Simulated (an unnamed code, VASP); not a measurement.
# Sn (linear Sn chain) in two plane-wave programs

Wanted: the spread between two codes on one cell, functional and k mesh. The structure shown is the end of the unnamed-code relaxation below.

Main program and level: unnamed code; plane waves, with VASP 6.6.1 beside it; PBE and RPBE.

### 1. The structure

The cell holds 1 atom: 1 Sn. Its edges and angles: a = 7.500 Å, b = 7.500 Å, c = 2.787 Å, α = 90.0°, β = 90.0°, γ = 90.0°. Vacuum lies along a and b. The structure's axis is c.

### 2. The unnamed code: relaxation, PBE

The unnamed code runs on its default PAW (the set named soft_2) files.

This run makes the geometry at which the two programs are then compared.

input.yaml reads:

```yaml
crystal:
  lattice:
    - [7.5, 0.0, 0.0]
    - [0.0, 7.5, 0.0]
    - [0.0, 0.0, 2.5854]
  atoms:
    - { symbol: Sn, position: [0.5, 0.5, 0.0] }
kpoints:
  mp_grid: { grid: [1, 1, 31] }
scf:
  occupations: { method: fermi_dirac, width: 0.05 }
hamiltonian:
  xc: pbe
relax:
  cell: { fix: [a, b, alpha, beta, gamma] }
  max_steps: 60
```

Run with:

```
$ dft run input.yaml --threads 4 --pin off --max-ram 8192MiB --backend cpu --events-out ev --progress --plain --runs-dir out
```

Numbers of over 12 decimals in the logs are rounded to 6 here.

The log of the run:

```text
Engine: dft, aarch64-unknown-linux-gnu
Pseudopotentials: kind: paw
Pseudopotential: Sn, paw, valence charge 14, recommended cutoff 420 eV (normal), Sn.paw
Functional definition: PBE
  parameter kappa = 0.804
  parameter beta = 0.066725
  exchange = pbe_x(kappa = kappa, mu = beta*pi^2/3)
  correlation = pbe_c(beta = beta)
Crystal: 1 atoms, lattice volume = 145.429 Å³
Basis set: ecut = 420 eV, 2857 PW (Γ), exchange–correlation on 108×108×36 points (8 copies of the dense FFT grid, shifted against one another)
Bands: 11, of which v1, the nominal top of the filled ones, is band 7 counted from 1 (6 counted from 0)
Symmetry: 16 space group operations
Space group: P4/mmm (ITA 123), of the structure as read, at distance tolerance 5.3e-5 Å
k-points: 16 of 31
Non-local potential: Sn, projectors of the file, l = 0: 2, l = 1: 2, l = 2: 2, l = 3: 2
PAW form: soft (Blöchl's): semilocal exchange-correlation on the pseudo side does not see the compensation charge
PAW one-centre angular grid: Sn, 590 points (default); XC on 64 Gauss nodes
Initial density: superposition of atomic densities (neutral atoms: chi_scale 0, normalization atom), corrected by the library's trained network
Initial wavefunctions: pseudopotential atomic-orbital guess
Functional: x = pbe(κ = 0.804, μ = 0.219515), c = pbe(β = 0.066725)
SCF iter   1: F=—  HF=-6022.746267 eV  |F-HF|=—  |Δ(HF+E_count)|=         —  Δρ=2.20e-3  dr2=8.40e-3  ethr=1.77e-3  ⟨swp⟩=6.0  Hψ=1281  notcnv=0
preconditioner: auto → LDOS  [insulator: Δε(μ)=0.341 eV  Ē_g=7.975 eV  σ=0.050 eV  W_gap=0.75  n_scr=12 (ndim 8)  ℏωp=6.2 eV  f_vac=0.634  D(μ)=1.00/eV (n_scr^D=4)  ε∞_Penn≈1.6  β→1.0]
SCF iter   2: F=—  HF=-6022.744044 eV  |F-HF|=—  |Δ(HF+E_count)|=   2.22e-3  Δρ=7.48e-4  dr2=5.60e-4  ethr=6.00e-5  ⟨swp⟩=2.0  Hψ=478  notcnv=0  defer=2
SCF iter   3: F=—  HF=-6022.744116 eV  |F-HF|=—  |Δ(HF+E_count)|=   7.17e-5  Δρ=2.18e-4  dr2=5.92e-5  ethr=4.00e-6  ⟨swp⟩=2.0  Hψ=323  notcnv=0  defer=2
SCF iter   4: F=—  HF=-6022.744108 eV  |F-HF|=—  |Δ(HF+E_count)|=   8.24e-6  Δρ=6.04e-5  dr2=4.38e-6  ethr=4.23e-7  ⟨swp⟩=2.0  Hψ=287  notcnv=0  defer=2
SCF iter   5: F=—  HF=-6022.744111 eV  |F-HF|=—  |Δ(HF+E_count)|=   3.66e-6  Δρ=1.23e-5  dr2=2.50e-7  ethr=3.13e-8  ⟨swp⟩=2.2  Hψ=273  notcnv=0  defer=2
SCF iter   6: F=-6022.744112 eV  HF=-6022.744112 eV  |F-HF|=3.49e-9  |Δ(HF+E_count)|=   2.72e-7  Δρ=1.64e-6  dr2=5.88e-9  ethr=7.14e-10  ⟨swp⟩=5.0  Hψ=598  notcnv=0
SCF 1 converged in 6 iterations: F = -6022.744112 eV  dr2 = 5.88e-9
  greatest PAW one-centre occupation: 0.991 electrons in one spin orbital (limit 2), on the Sn atom at site 0 (counted from 0), in its partial waves of l = 2
relax step   1: F+E_penalty+E_count = -6022.74411169 eV  Δ(F+E_penalty+E_count) = +0.000e0 eV  max|allowed force component| = 0.000e0 eV/Å  Δτ_max = 0.0000 Å  P = +1.419 GPa  Ω = 145.429 Å³  fix = [a, b, alpha, beta, gamma]  reactions: a +0.250, b +0.250 GPa  (6 SCF iters, dr2 threshold 1.00e-7 eV, accepted)
[...]
relax step   2: F+E_penalty+E_count = -6022.82584289 eV  Δ(F+E_penalty+E_count) = -8.173e-2 eV  max|allowed force component| = 0.000e0 eV/Å  Δτ_max = 0.0000 Å  P = +0.370 GPa  Ω = 152.518 Å³  energy of the carried Pulay correction = -4.553e-4 eV  fix = [a, b, alpha, beta, gamma]  reactions: a +0.250, b +0.250 GPa  (6 SCF iters, dr2 threshold 1.00e-7 eV, accepted)
[...]
relax step   4: F+E_penalty+E_count = -6022.82137863 eV  Δ(F+E_penalty+E_count) = +9.169e-3 eV  max|allowed force component| = 0.000e0 eV/Å  Δτ_max = 0.0000 Å  P = -0.220 GPa  Ω = 160.630 Å³  energy of the carried Pulay correction = -9.643e-4 eV  fix = [a, b, alpha, beta, gamma]  (6 SCF iters, dr2 threshold 1.00e-7 eV, rejected (line search))
[...]
relax step   5: F+E_penalty+E_count = -6022.83530140 eV  Δ(F+E_penalty+E_count) = -4.754e-3 eV  max|allowed force component| = 0.000e0 eV/Å  Δτ_max = 0.0000 Å  P = +0.228 GPa  Ω = 155.961 Å³  energy of the carried Pulay correction = -6.728e-4 eV  fix = [a, b, alpha, beta, gamma]  reactions: a +0.243, b +0.243 GPa  (8 SCF iters, accepted)
[...]
relax step   6: F+E_penalty+E_count = -6022.83574101 eV  Δ(F+E_penalty+E_count) = -4.396e-4 eV  max|allowed force component| = 0.000e0 eV/Å  Δτ_max = 0.0000 Å  P = +0.156 GPa  Ω = 156.793 Å³  energy of the carried Pulay correction = -7.250e-4 eV  fix = [a, b, alpha, beta, gamma]  reactions: a +0.242, b +0.242 GPa  (4 SCF iters, dr2 threshold 9.84e-8 eV, accepted)
[...]
relax step   7: F+E_penalty+E_count = -6022.83625808 eV  Δ(F+E_penalty+E_count) = -5.171e-4 eV  max|allowed force component| = 0.000e0 eV/Å  Δτ_max = 0.0000 Å  P = +0.152 GPa  Ω = 156.793 Å³  fix = [a, b, alpha, beta, gamma]  reactions: a +0.240, b +0.240 GPa  stress off target by 2.43e-2 GPa on what of the cell is left free  SCF on the basis re-selected at this cell (its energy is not comparable with the rows above)  (6 SCF iters)
basis re-selected at this cell: Δ(F+E_penalty+E_count) = -5.171e-4 eV, ΔP = -0.004 GPa vs the last step (what re-selecting the basis moved, of the pressure what is left beyond the Pulay correction that the steps carried, after the strain that the cell walked since its last selection, with what the two solves' SCF thresholds leave and, on support functions, any second-order correction that the steps lacked; it is no measure of the basis error at this ecutwfc). The dense FFT grid was sized anew with the basis: this SCF ran on 54×54×20 points, the steps before it on 54×54×18, so part of this shift can come from that change (see relax.cell in the input reference). [rest of the remark cut]
SCF converged after 6 iterations
Free energy (F): -6022.836258 eV
Harris-Foulkes:  -6022.836258 eV  (|F-HF|=1.82e-12)
Internal energy: -6022.825862 eV  (E = F + TS)
E sigma→0 (E₀):  -6022.831060 eV
Entropy (-TS):   -0.010397 eV (-10.397 meV/atom)
Fermi energy:    -1.733834 eV
--- Per-component energies (eV) ---
  E_band       = -251.262057
  E_kinetic    = 185.120097
  E_local      = -2477.340739  (includes V_loc(G=0)·N_el)
  E_nonlocal   = -32.695248
  E_hartree    = 1260.199228
  E_xc         = -381.322255
  E_vxc        = -94.078622  (∫ρ·V_xc dr)
  E_paw        = -4134.637858  (= ΣΔE_a)
  E_vpaw       = -352.666083  (= ΣTr[D̂ρ^β])
  E_aug_tail   = -0.000000  (compensation charges beyond the density's cutoff)
  E_ewald      = -442.149086
  E_smearing   = -0.010397  (= −TS)
  E_closure    = 0.000000  (closes the sum)
  Σ components = -6022.836258   (vs F -6022.836258, Δ=0.00e0)
--- Forces (eV/Å), atoms counted from 1 ---
  atom   1  Sn     0.00000000    -0.00000000     0.00000000
  max |Σ_I F_I| component: 4.42e-29 eV/Å
--- Stress (GPa, compression-positive) ---
        0.240371       0.000000       0.000000
        0.000000       0.240371       0.000000
        0.000000       0.000000      -0.024309
  P = ⅓ Tr σ = 0.1521 GPa (1.521 kbar)
--- Relaxed structure (6 steps of the walk, 5 accepted, 1 SCFs on fresh bases) ---
  F+E_penalty+E_count = -6022.83625808 eV   max|allowed force component| = 0.000e0 eV/Å   (the final SCF, on the basis selected at the relaxed cell)
  cell:  # Å, volume = 156.7930 Å³
    - [7.5, 0.0, 0.0]
    - [0.0, 7.5, 0.0]
    - [0.0, 0.0, 2.787431]
  atoms:
    - { symbol: Sn, position: [0.5, 0.5, 0.0] }
```

Wall time 3.2 s (4 threads of Arm Neoverse V2, shared host).

### 3. VASP: single point, PBE

The same cell, functional, mesh and smearing now go to VASP, with its own data sets.

Lines of VASP's logs that name or quote its potential files are left out.

INCAR reads:

```
SYSTEM = Sn
PREC = Accurate
ENCUT = 500
EDIFF = 1E-06
NELM = 120
ISMEAR = -1
SIGMA = 0.05
LREAL = .FALSE.
ALGO = Normal
GGA = PE
NBANDS = 13
LORBIT = 11
LWAVE = .FALSE.
LCHARG = .FALSE.
ISIF = 2
LASPH = .TRUE.
GGA_COMPAT = .FALSE.
KPAR = 2
```

POSCAR reads:

```
Sn
1.0
    7.5000000000      0.0000000000      0.0000000000
    0.0000000000      7.5000000000      0.0000000000
    0.0000000000      0.0000000000      2.7874309986
Sn
1
Direct
    0.5000000000      0.5000000000      0.0000000000
```

KPOINTS reads:

```
Automatic mesh
0
Gamma
1 1 31
0 0 0
```

PAW data sets: Sn_d (PBE family, release 64).

Run with:

```
$ mpirun -np 2 vasp_std
```

The log of the run:

```text
[banner, memory and clock lines left out]
running    2 mpi-ranks, on    1 nodes
 distrk:  each k-point on    1 cores,    2 groups
 distr:  one band on    1 cores,    1 groups

 POSCAR found type information on POSCAR Sn
 POSCAR found :  1 types and       1 ions
 LDA part: xc-table for (Slater+PW92), standard interpolation
 POSCAR, INCAR and KPOINTS ok, starting setup
 FFT: planning ... GRIDC
 FFT: planning ... GRID_SOFT
 FFT: planning ... GRID
 WAVECAR not read
 entering main loop
       N       E                     dE             d eps       ncg     rms          rms(c)
DAV:   1     0.695885874398E+02    0.69589E+02   -0.66269E+03   456   0.859E+02
DAV:   2     0.233584370868E+01   -0.67253E+02   -0.63958E+02   436   0.197E+02
DAV:   3    -0.238283085485E+01   -0.47187E+01   -0.46634E+01   496   0.665E+01
DAV:   4    -0.252669767403E+01   -0.14387E+00   -0.14384E+00   519   0.128E+01
DAV:   5    -0.253422444925E+01   -0.75268E-02   -0.75267E-02   677   0.271E+00    0.142E+00
DAV:   6    -0.249408371335E+01    0.40141E-01   -0.19477E-02   456   0.106E+00    0.799E-01
DAV:   7    -0.247089776492E+01    0.23186E-01   -0.42953E-02   431   0.133E+00    0.981E-02
DAV:   8    -0.247055969663E+01    0.33807E-03   -0.34047E-03   470   0.376E-01    0.576E-02
DAV:   9    -0.247057539626E+01   -0.15700E-04   -0.52857E-04   436   0.143E-01    0.243E-02
DAV:  10    -0.247071911175E+01   -0.14372E-03   -0.74421E-05   421   0.622E-02    0.140E-02
DAV:  11    -0.247075401928E+01   -0.34908E-04   -0.39705E-05   426   0.327E-02    0.554E-03
DAV:  12    -0.247079347118E+01   -0.39452E-04   -0.61553E-06   416   0.216E-02    0.267E-03
DAV:  13    -0.247080538730E+01   -0.11916E-04   -0.14297E-06   426   0.745E-03    0.126E-03
DAV:  14    -0.247080656724E+01   -0.11799E-05   -0.18218E-07   298   0.335E-03    0.796E-04
DAV:  15    -0.247080659732E+01   -0.30077E-07   -0.27967E-08   308   0.116E-03
   1 F= -.24708066E+01 E0= -.24655653E+01  d E =-.104826E-01
```

Parts of OUTCAR (step 3):

```text
ion  position               nearest neighbor table
   1  0.500  0.500  0.000-

  LATTYP: Found a simple tetragonal cell.
 ALAT       =     7.5000000000
 C/A-ratio  =     0.3716574665

 Subroutine GETGRP returns: Found 16 space group operations
 (whereof 16 operations were pure point group operations)

The static configuration has the point symmetry D_4h.

 Found     16 irreducible k-points:

   k-points           NKPTS =     16   k-points in BZ     NKDIM =     16   number of bands    NBANDS=     13

   dimension x,y,z NGX =    56 NGY =   56 NGZ =   20
   dimension x,y,z NGXF=   112 NGYF=  112 NGZF=   40

   ENCUT  =  500.0 eV  36.75 Ry    6.06 a.u.  13.67 13.67  5.08*2*pi/ulx,y,z

   NELECT =      14.0000    total number of electrons

 k-points in reciprocal lattice and weights: Automatic mesh
   0.00000000  0.00000000  0.00000000       0.032
   0.00000000  0.00000000  0.03225806       0.065
   0.00000000  0.00000000  0.06451613       0.065
   0.00000000  0.00000000  0.09677419       0.065
   0.00000000  0.00000000  0.12903226       0.065
   0.00000000  0.00000000  0.16129032       0.065
   0.00000000  0.00000000  0.19354839       0.065
   0.00000000  0.00000000  0.22580645       0.065
   0.00000000  0.00000000  0.25806452       0.065
[...]
0.00000000  0.00000000  0.45161290       0.065
   0.00000000  0.00000000  0.48387097       0.065

 average (electrostatic) potential at core
       1-109.1032

 E-fermi :  -2.2147

 k-point     1 :       0.0000    0.0000    0.0000
  band No.  band energies     occupation
    ...
      4     -23.3038      2.00000
      5     -23.3038      2.00000
      6     -10.4253      2.00000
      7      -2.9662      2.00000
      8      -2.9662      2.00000
      9       0.7908      0.00000
     10       2.1381      0.00000
     11       3.5329      0.00000
     12       4.0816      0.00000
     13       4.0816      0.00000

 k-point     2 :       0.0000    0.0000    0.0323
  band No.  band energies     occupation
    ...
      4     -23.3066      2.00000
      5     -23.3066      2.00000
      6     -10.4052      2.00000
      7      -2.9436      2.00000
      8      -2.9436      2.00000
      9       0.8104      0.00000
     10       2.1579      0.00000
     11       3.5521      0.00000
     12       4.1021      0.00000
     13       4.1021      0.00000

 k-point     3 :       0.0000    0.0000    0.0645
  band No.  band energies     occupation
    ...
      4     -23.3150      2.00000
      5     -23.3150      2.00000
      6     -10.3446      2.00000
      7      -2.8760      2.00000
      8      -2.8760      2.00000
      9       0.8692      0.00000
     10       2.2171      0.00000
     11       3.6099      0.00000
     12       4.1634      0.00000
     13       4.1634      0.00000

  Total        0.2252098      0.2252098     -0.0447163     -0.0000000      0.0000000     -0.0000000
  in kB        2.3012893      2.3012893     -0.4569299     -0.0000000      0.0000000     -0.0000000
  external PRESSURE =       1.3818829 kB  Pullay stress =       0.0000000 kB

  energy-cutoff  :      500.00
  volume of cell :      156.79
      direct lattice vectors                 reciprocal lattice vectors
     7.500000000  0.000000000  0.000000000     0.133333333  0.000000000  0.000000000
     0.000000000  7.500000000  0.000000000     0.000000000  0.133333333  0.000000000
     0.000000000  0.000000000  2.787430999     0.000000000  0.000000000  0.358753275

 POSITION                                       TOTAL-FORCE (eV/Angst)
 -----------------------------------------------------------------------------------
      3.75000      3.75000      0.00000         0.000000      0.000000      0.000000
 -----------------------------------------------------------------------------------
    total drift:                                0.000000      0.000000      0.000000

  FREE ENERGIE OF THE ION-ELECTRON SYSTEM (eV)
  ---------------------------------------------------
  free  energy   TOTEN  =        -2.4708065973 eV

  energy  without entropy=       -2.4603240020  energy(sigma->0) =       -2.46556530

 total charge
# of ion       s       p       d       tot
------------------------------------------
    1        1.292   0.941   9.939  12.172

[... 3 further parts left out ...]
```

### 4. Differences

Known differences besides the potentials themselves: the cutoff is 420 eV in the unnamed code and 500 eV in VASP; the unnamed code's pressure holds a Pulay correction, VASP's none. Total energies have different zeros and are not compared.

The two programs side by side:

| quantity | unnamed code | VASP | difference |
| --- | --- | --- | --- |
| pressure (GPa) | 0.15 | 0.14 | +0.01 |

### 5. The unnamed code: relaxation, RPBE

This run makes the geometry at which the two programs are then compared. The cell compared in this pair holds 158.25 Å³, against 156.79 Å³ for the pair before.

The structure compared here is the end of the unnamed-code relaxation.

input.yaml, the sections that differ from step 2:

```yaml
crystal:
  lattice:
    - [7.5, 0.0, 0.0]
    - [0.0, 7.5, 0.0]
    - [0.0, 0.0, 2.5854]
  atoms:
    - { symbol: Sn, position: [0.5, 0.5, 0.0], spin: 0.5 }
magnetization:
  spin_polarized: true
hamiltonian:
  xc: rpbe
# kpoints, scf, relax: as in step 2
```

Run with:

```
$ dft run input.yaml --threads 4 --pin off --max-ram 8192MiB --backend cpu --events-out ev --progress --plain --runs-dir out
```

The log of the run:

```text
[...]
Crystal: 1 atoms, lattice volume = 145.429 Å³
Basis set: ecut = 420 eV, 2857 PW (Γ), exchange–correlation on 108×108×36 points (8 copies of the dense FFT grid, shifted against one another)
Bands: 12, of which v1, the nominal top of the filled ones, is band 7 counted from 1 (6 counted from 0)
[... 1 set-up line as in the run before ...]
[...]
0.249512       0.000000       0.000000
        0.000000       0.249512       0.000000
        0.000000       0.000000      -0.035339
  P = ⅓ Tr σ = 0.1546 GPa (1.546 kbar)
--- Relaxed structure (6 steps of the walk, 5 accepted, 1 SCFs on fresh bases) ---
[...]
cell:  # Å, volume = 158.2512 Å³
    - [7.5, 0.0, 0.0]
    - [0.0, 7.5, 0.0]
    - [0.0, 0.0, 2.813354]
  atoms:
    - { symbol: Sn, position: [0.5, 0.5, 0.0] }
[key lines of the parts left out:]
SCF converged after 6 iterations
Magnetization: -0.0000 μB (7.0000 up, 7.0000 down)
Free energy (F): -6031.576345 eV
Fermi energy:    -1.642666 eV
```

The job ended after 7.8 s (4 threads of Arm Neoverse V2, shared host).

### 6. VASP: single point, RPBE

The same cell, functional, mesh and smearing now go to VASP, with its own data sets.

INCAR, as its differences from that of step 3:

```diff
@@ -4,3 +4,3 @@
 EDIFF = 1E-06
-NELM = 120
+NELM = 200
 ISMEAR = -1
@@ -9,4 +9,6 @@
 ALGO = Normal
-GGA = PE
+GGA = RP
 NBANDS = 13
+ISPIN = 2
+MAGMOM = -0
 LORBIT = 11
```

POSCAR, as its differences from that of step 3:

```diff
@@ -4,3 +4,3 @@
     0.0000000000      7.5000000000      0.0000000000
-    0.0000000000      0.0000000000      2.7874309986
+    0.0000000000      0.0000000000      2.8133543971
 Sn
```

KPOINTS is that of step 3.

Run with:

```
$ mpirun -np 2 vasp_std
```

The log of the run:

```text
[banner, memory and clock lines left out]
running    2 mpi-ranks, on    1 nodes
[...]
|                                                                             |
|               ----> ADVICE to this user running VASP <----                  |
|                                                                             |
|     You enforced a specific xc type in the INCAR file but a different       |
|     [... a line on the potential file left out ...]
|     I HOPE YOU KNOW WHAT YOU ARE DOING!                                     |
|                                                                             |

 LDA part: xc-table for (Slater+PW92), standard interpolation
 POSCAR, INCAR and KPOINTS ok, starting setup
[...]
entering main loop
       N       E                     dE             d eps       ncg     rms          rms(c)
DAV:   1     0.704033480633E+02    0.70403E+02   -0.66553E+03   888   0.862E+02
DAV:   3    -0.219645297297E+01   -0.47965E+01   -0.47720E+01   967   0.664E+01
DAV:   4    -0.234095349646E+01   -0.14450E+00   -0.14446E+00  1005   0.129E+01
DAV:   5    -0.234858196748E+01   -0.76285E-02   -0.76284E-02  1296   0.276E+00    0.138E+00
[...]
DAV:  13    -0.229284394173E+01   -0.33757E-04   -0.47282E-06   832   0.123E-02    0.154E-03
DAV:  14    -0.229284757991E+01   -0.36382E-05   -0.84801E-07   857   0.837E-03    0.805E-04
DAV:  15    -0.229284806203E+01   -0.48212E-06   -0.24855E-07   601   0.389E-03
   1 F= -.22928481E+01 E0= -.22880158E+01  d E =-.966455E-02  mag=     0.0000
```

From OUTCAR (step 6):

```text
  Total        0.2368783      0.2368783     -0.0455991      0.0000000      0.0000000      0.0000000
  in kB        2.3982197      2.3982197     -0.4616573      0.0000000      0.0000000      0.0000000
  external PRESSURE =       1.4449274 kB  Pullay stress =       0.0000000 kB

  FREE ENERGIE OF THE ION-ELECTRON SYSTEM (eV)
  ---------------------------------------------------
  free  energy   TOTEN  =        -2.2928480620 eV

  energy  without entropy=       -2.2831835080  energy(sigma->0) =       -2.28801579

 magnetization (x)
# of ion       s       p       d       tot
------------------------------------------
    1        0.000   0.000   0.000   0.000

[... 2 parts as in an earlier step ...]

[... 2 further parts left out ...]
[key lines of the parts left out:]
E-fermi :  -2.1189
```

### 7. Differences

What differs besides the data sets and the points named for the pairs above, as far as they apply: the unnamed code makes its cores anew for this functional, VASP keeps those of its PBE data sets. Total energies have different zeros and are not compared.

The two programs side by side:

| quantity | unnamed code | VASP | difference |
| --- | --- | --- | --- |
| pressure (GPa) | 0.15 | 0.14 | +0.01 |

### 8. Results

```yaml
difference_in_pressure_single_point_pbe: 0.014 GPa
difference_in_pressure_single_point_rpbe: 0.010 GPa
```

What this shows: The difference in pressure is 0.014 GPa (single point, PBE), within the 1 GPa picked in this series as the mark of a large difference. How closely two codes agree says nothing of how well the functional describes the real material.

[Lines on the potential files, build, host, timing and source positions are cut from VASP's logs without a mark.]

[Logs are printed without paths, hosts, clocks, repeated set-up lines and the standing remarks that a program may print on its own settings, such as how far it seeks lower states.]

[Hosts, paths, dates, database ids (printed as entryN), source tags and the programs' standing remarks are cut or masked in the printed files.]

[VASP runs that did not converge can be left out without a line of their own.]
